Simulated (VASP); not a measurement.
Set up this calculation in VASP 6.6.1, as the native input.

```yaml
Task: single point
Functional: PBEsol
Potentials_or_basis: VASP PAW PBE potentials, release 64 (Ac, As)
Cutoff: 520 eV
k_mesh: 8 × 8 × 8
Occupations: gaussian, width 0.05 eV
Spin: no spin polarisation
Dipole_correction: no
Further_INCAR_settings: ALGO = Normal; EDIFF = 1e-06; NBANDS = 15
```

The structure of AcAs lies in POSCAR:

```
AcAs
1.0
    2.2452531275      1.2962974976      3.6726032019
   -2.2452531275      1.2962974976      3.6726032019
    0.0000000000     -2.5925949951      3.6726032019
Ac As
1 1
Direct
    0.5000000000      0.5000000000      0.5000000000
    0.0000000000      0.0000000000      0.0000000000
```

The cell comes from a database or a generator and needn't be the stable form of this composition.

The input as run:

INCAR

```
SYSTEM = AcAs
PREC = Accurate
ENCUT = 520
EDIFF = 1E-6
ISMEAR = 0
SIGMA = 0.05
LREAL = .False.
LASPH = .True.
NELM = 80
ALGO = Normal
ISIF = 2
LWAVE = .False.
LCHARG = .False.
GGA = PS
NBANDS = 15
```

KPOINTS

```
regular mesh
0
Gamma
  8 8 8
  0 0 0
```

Potentials or basis: VASP PAW PBE potentials, release 64 (Ac, As).

Command:

```console
$ cat potpaw_PBE.64/Ac/POTCAR potpaw_PBE.64/As/POTCAR > POTCAR
$ mpirun -np 1 vasp_std > vasp.out
```

Results of the run:

```
Pressure               : 0.1 GPa
Band gap on the k mesh : none (metal or under the smearing width)
```

Caveat: the PAW data sets were made with another functional, which shifts forces and pressure a little; spin-orbit coupling is left out, which moves the levels of the heavy elements.

It took 41 s on 1 thread of Intel(R) Xeon(R) 6975P-C (Granite Rapids) (shared host), peak memory 0.26 GiB.
